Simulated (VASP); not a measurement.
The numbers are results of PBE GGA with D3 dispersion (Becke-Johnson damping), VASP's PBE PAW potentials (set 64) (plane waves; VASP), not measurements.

A VASP calculation is set up with these files.

**INCAR**
```
ALGO  =  Normal
EDIFF  =  1E-6
EDIFFG  =  -0.02
ENCUT  =  400
GGA  =  PE
IBRION  =  2
ISIF  =  2
ISMEAR  =  0
IVDW  =  12
LASPH  =  .TRUE.
LCHARG  =  .FALSE.
LMAXMIX  =  4
LREAL  =  .FALSE.
LWAVE  =  .FALSE.
NELM  =  100
NSW  =  30
PREC  =  Accurate
SIGMA  =  0.05
SYSTEM  =  MoSe2 bilayer
```

KPOINTS:
```
Automatic mesh
0
Gamma
12 12 1
0 0 0
```

POSCAR:
```
MoSe2 bilayer
1
    3.1510452157     0.0000000000     0.0000000000
   -1.5755226079     2.7288854626     0.0000000000
   -0.0000000000     0.0000000000    25.9215247485
Mo Se
2 4
Direct
  0.6666670000   0.3333330000   0.3759189594
  0.3333330000   0.6666670000   0.6240810406
  0.3333330000   0.6666670000   0.4406091390
  0.3333330000   0.6666670000   0.3112129957
  0.6666670000   0.3333330000   0.6887870043
  0.6666670000   0.3333330000   0.5593908610
```

POTCAR, in this order: Mo_sv Se (PBE.64 set). Program: vasp_std.

Output

File OSZICAR:
```
       N       E                     dE             d eps       ncg     rms          rms(c)
DAV:   1     0.385406402014E+03    0.38541E+03   -0.25165E+04  1506   0.117E+03
DAV:   2    -0.154394469305E+02   -0.40085E+03   -0.39380E+03  1561   0.311E+02
DAV:   3    -0.403028890652E+02   -0.24863E+02   -0.24634E+02  1453   0.696E+01
DAV:   4    -0.410128222914E+02   -0.70993E+00   -0.70747E+00  1582   0.114E+01
DAV:   5    -0.410281286904E+02   -0.15306E-01   -0.15293E-01  1469   0.162E+00    0.298E+01
DAV:   6    -0.398257869092E+02    0.12023E+01   -0.10261E+01  1338   0.175E+01    0.889E+00
DAV:   7    -0.396760007211E+02    0.14979E+00   -0.72971E+00  1282   0.122E+01    0.728E+00
DAV:   8    -0.393235630181E+02    0.35244E+00   -0.17302E+00  1476   0.675E+00    0.175E+00
DAV:   9    -0.393293141517E+02   -0.57511E-02   -0.13453E-01  1530   0.172E+00    0.119E+00
DAV:  10    -0.393221475606E+02    0.71666E-02   -0.36345E-02  1495   0.113E+00    0.135E-01
DAV:  11    -0.393218456928E+02    0.30187E-03   -0.14380E-03  1464   0.195E-01    0.581E-02
DAV:  12    -0.393216863740E+02    0.15932E-03   -0.27496E-04  1413   0.879E-02    0.274E-02
DAV:  13    -0.393216145506E+02    0.71823E-04   -0.38551E-04  1431   0.774E-02    0.291E-02
DAV:  14    -0.393217524039E+02   -0.13785E-03   -0.60086E-05  1497   0.371E-02    0.717E-03
DAV:  15    -0.393218788955E+02   -0.12649E-03   -0.23602E-05  1257   0.178E-02    0.118E-02
DAV:  16    -0.393219225109E+02   -0.43615E-04   -0.84602E-06  1273   0.140E-02    0.314E-03
DAV:  17    -0.393219547514E+02   -0.32241E-04   -0.53719E-06  1123   0.589E-03    0.204E-03
DAV:  18    -0.393219724028E+02   -0.17651E-04   -0.23975E-06  1068   0.339E-03    0.113E-03
DAV:  19    -0.393219935053E+02   -0.21103E-04   -0.10303E-06  1013   0.291E-03    0.638E-04
DAV:  20    -0.393220049204E+02   -0.11415E-04   -0.56928E-07   999   0.169E-03    0.542E-04
DAV:  21    -0.393220114515E+02   -0.65311E-05   -0.35741E-07   945   0.118E-03    0.198E-04
DAV:  22    -0.393220137062E+02   -0.22547E-05   -0.11032E-07   877   0.670E-04    0.146E-04
DAV:  23    -0.393220144395E+02   -0.73328E-06   -0.49887E-08   848   0.393E-04
   1 F= -.41982239E+02 E0= -.41982239E+02  d E =-.419822E+02
       N       E                     dE             d eps       ncg     rms          rms(c)
DAV:   1    -0.393907443988E+02   -0.68731E-01   -0.65031E+00  1192   0.980E+00    0.218E+00
DAV:   2    -0.394141811332E+02   -0.23437E-01   -0.30344E-01  1346   0.213E+00    0.103E+00
DAV:   3    -0.394141076226E+02    0.73511E-04   -0.53321E-03  1491   0.349E-01    0.537E-01
DAV:   4    -0.394143130776E+02   -0.20546E-03   -0.41512E-03  1487   0.314E-01    0.205E-01
DAV:   5    -0.394139831820E+02    0.32990E-03   -0.17710E-03  1437   0.199E-01    0.305E-02
DAV:   6    -0.394139844343E+02   -0.12523E-05   -0.11666E-04  1418   0.478E-02    0.271E-02
DAV:   7    -0.394139843360E+02    0.98274E-07   -0.68581E-06  1334   0.108E-02
   2 F= -.42063190E+02 E0= -.42063190E+02  d E =-.809510E-01
       N       E                     dE             d eps       ncg     rms          rms(c)
DAV:   1    -0.394159729613E+02   -0.19885E-02   -0.10261E-01  1213   0.123E+00    0.278E-01
DAV:   2    -0.394163325138E+02   -0.35955E-03   -0.47385E-03  1381   0.266E-01    0.123E-01
DAV:   3    -0.394163263226E+02    0.61912E-05   -0.72264E-05  1357   0.404E-02    0.661E-02
DAV:   4    -0.394163230047E+02    0.33179E-05   -0.20308E-05  1532   0.234E-02    0.167E-02
DAV:   5    -0.394163227668E+02    0.23797E-06   -0.80552E-06  1228   0.139E-02
   3 F= -.42064148E+02 E0= -.42064148E+02  d E =-.819090E-01
```

### OUTCAR
```
------------------------ aborting loop because EDIFF is reached ----------------------------------------
 Edisp (eV)   -2.64783
  FORCE on cell =-STRESS in cart. coord.  units (eV):
  Direction    XX          YY          ZZ          XY          YZ          ZX
  --------------------------------------------------------------------------------------
  Total       6.90051     6.90051    -0.01350    -0.00000    -0.00000    -0.00000
  in kB      49.60109    49.60109    -0.09702    -0.00000    -0.00000    -0.00000
  external pressure =       33.04 kB  Pullay stress =        0.00 kB
  volume of cell :      222.90
      direct lattice vectors                 reciprocal lattice vectors
     3.151045216  0.000000000  0.000000000     0.317355014  0.183224986  0.000000000
    -1.575522608  2.728885463  0.000000000     0.000000000  0.366449972  0.000000000
     0.000000000  0.000000000 25.921524749     0.000000000  0.000000000  0.038577978
 POSITION                                       TOTAL-FORCE (eV/Angst)
 -----------------------------------------------------------------------------------
      1.57552      0.90963      9.74448         0.000000      0.000000     -0.007080
     -0.00000      1.81926     16.17704        -0.000000      0.000000      0.007080
     -0.00000      1.81926     11.46936         0.000000     -0.000000     -0.015563
     -0.00000      1.81926      8.01981        -0.000000      0.000000     -0.014143
      1.57552      0.90963     17.90172         0.000000      0.000000      0.014143
      1.57552      0.90963     14.45217         0.000000      0.000000      0.015563
 -----------------------------------------------------------------------------------
    total drift:                                0.000000     -0.000000      0.000000
  FREE ENERGIE OF THE ION-ELECTRON SYSTEM (eV)
  ---------------------------------------------------
  free  energy   TOTEN  =       -42.0641483178 eV

  energy  without entropy=      -42.0641483178  energy(sigma->0) =      -42.06414832

 reached required accuracy - stopping structural energy minimisation
```
(Selected blocks of OUTCAR.)

File CONTCAR:
```
MoSe2 bilayer
   1.00000000000000
     3.1510452157000000    0.0000000000000000    0.0000000000000000
    -1.5755226079000000    2.7288854626000001    0.0000000000000000
     0.0000000000000000    0.0000000000000000   25.9215247485000013
  Mo              Se
     2     4
Direct
     0.6666669999999968    0.3333330000000032    0.3759223611789131
     0.3333330000000032    0.6666669999999968    0.6240776388210868
     0.3333330000000032    0.6666669999999968    0.4424645431144449
     0.3333330000000032    0.6666669999999968    0.3093879843409610
     0.6666669999999968    0.3333330000000032    0.6906120156590319
     0.6666669999999968    0.3333330000000032    0.5575354568855551
```

The cell holds a wide vacuum, so values per volume refer to the whole cell.

The cell is a sheet with vacuum, built from a generated structure.
